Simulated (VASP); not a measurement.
All values below come from r2SCAN meta-GGA, VASP's PBE PAW potentials (set 64) (plane waves; VASP).

VASP input:

KPOINTS:
```
Automatic mesh
0
Gamma
6 6 1
0 0 0
```

INCAR:
```
SYSTEM  =  LiCl(100) slab
PREC  =  Normal; ENCUT  =  450; LREAL  =  F
LASPH  =  T
EDIFF  =  1E-6; NELM  =  100; NELMIN  =  4
ALGO  =  Normal; LMIXTAU  =  T
ISMEAR  =  0; SIGMA  =  0.05
METAGGA  =  R2SCAN
LWAVE  =  F; LCHARG  =  F; LORBIT  =  11
LVHAR  =  T
DIPOL  =  0.5 0.5 0.5
LDIPOL  =  T; IDIPOL  =  3
```

POSCAR:
```
LiCl(100) slab
1
    3.6005697807     0.0000000000     0.0000000000
    0.0000000000     3.6005697807     0.0000000000
    0.0000000000     0.0000000000    25.0437963367
Li Cl
4 4
Direct
  0.0000000000   0.5000000000   0.3512469944
  0.5000000000   0.0000000000   0.4488986354
  0.0000000000   0.5000000000   0.5511013646
  0.5000000000   0.0000000000   0.6487530056
  0.0000000000   0.5000000000   0.4500397133
  0.5000000000   0.0000000000   0.3448457508
  0.0000000000   0.5000000000   0.6551542492
  0.5000000000   0.0000000000   0.5499602867
```

POTCAR, in this order: Li_sv Cl (PBE.64 set). Program: vasp_std. Read from the step before: WAVECAR.

Output

File OSZICAR:
```
       N       E                     dE             d eps       ncg     rms          rms(c)
DAV:   1    -0.500586141868E+02   -0.50059E+02   -0.69424E-07   348   0.849E-03    0.230E-04
DAV:   2    -0.500586162929E+02   -0.21061E-05   -0.52935E-08   462   0.224E-03    0.101E-04
DAV:   3    -0.500586146758E+02    0.16172E-05   -0.65776E-08   350   0.266E-03    0.620E-05
DAV:   4    -0.500586187984E+02   -0.41226E-05   -0.66879E-08   340   0.279E-03    0.375E-05
DAV:   5    -0.500586153820E+02    0.34164E-05   -0.22572E-07   340   0.508E-03    0.335E-05
DAV:   6    -0.500586160047E+02   -0.62275E-06   -0.16633E-07   340   0.423E-03
   1 F= -.50058616E+02 E0= -.50058616E+02  d E =-.210267E-17
```

**OUTCAR**
```
------------------------ aborting loop because EDIFF is reached ----------------------------------------
  FORCE on cell =-STRESS in cart. coord.  units (eV):
  Direction    XX          YY          ZZ          XY          YZ          ZX
  --------------------------------------------------------------------------------------
  Total       -1.6912465     -1.6912465     -0.6345112      0.0000000     -0.0000000      0.0000000
  in kB       -8.3459323     -8.3459323     -3.1311741      0.0000000     -0.0000000      0.0000000
  external PRESSURE =      -6.6076796 kB  Pullay stress =       0.0000000 kB
  volume of cell :      324.67
      direct lattice vectors                 reciprocal lattice vectors
     3.600569781  0.000000000  0.000000000     0.277733820  0.000000000  0.000000000
     0.000000000  3.600569781  0.000000000     0.000000000  0.277733820  0.000000000
     0.000000000  0.000000000 25.043796337     0.000000000  0.000000000  0.039930048
 POSITION                                       TOTAL-FORCE (eV/Angst)
 -----------------------------------------------------------------------------------
      0.00000      1.80028      8.79656        -0.000000     -0.000000      0.002460
      1.80028      0.00000     11.24213         0.000000     -0.000000     -0.053520
      0.00000      1.80028     13.80167        -0.000000      0.000000      0.053520
      1.80028      0.00000     16.24724         0.000000     -0.000000     -0.002460
      0.00000      1.80028     11.27070        -0.000000     -0.000000     -0.061673
      1.80028      0.00000      8.63625        -0.000000     -0.000000      0.037953
      0.00000      1.80028     16.40755         0.000000     -0.000000     -0.037953
      1.80028      0.00000     13.77309         0.000000     -0.000000      0.061673
 -----------------------------------------------------------------------------------
    total drift:                                0.000000      0.000000      0.000000
  FREE ENERGIE OF THE ION-ELECTRON SYSTEM (eV)
  ---------------------------------------------------
  free  energy   TOTEN  =       -50.0586160047 eV

  energy  without entropy=      -50.0586160047  energy(sigma->0) =      -50.05861600

 total charge

# of ion       s       p       d       tot
------------------------------------------
    1        2.002   0.011   0.000   2.013
    2        2.003   0.012   0.000   2.015
    3        2.003   0.012   0.000   2.015
    4        2.002   0.011   0.000   2.013
    5        1.596   3.634   0.000   5.229
    6        1.594   3.612   0.000   5.207
    7        1.594   3.612   0.000   5.207
    8        1.596   3.634   0.000   5.229
--------------------------------------------------
tot         14.392  14.537   0.000  28.928
```
(Selected blocks of OUTCAR.)

This is a static run at fixed geometry, and its electronic loop converged; forces of up to 0.06 eV/Å remain on the atoms, so the slab is not fully relaxed.  At this cut-off the stress carries a Pulay error, which pulls relaxed volumes low.

The cell is a thin slab with vacuum, built from LiCl (rock salt): (100) face.
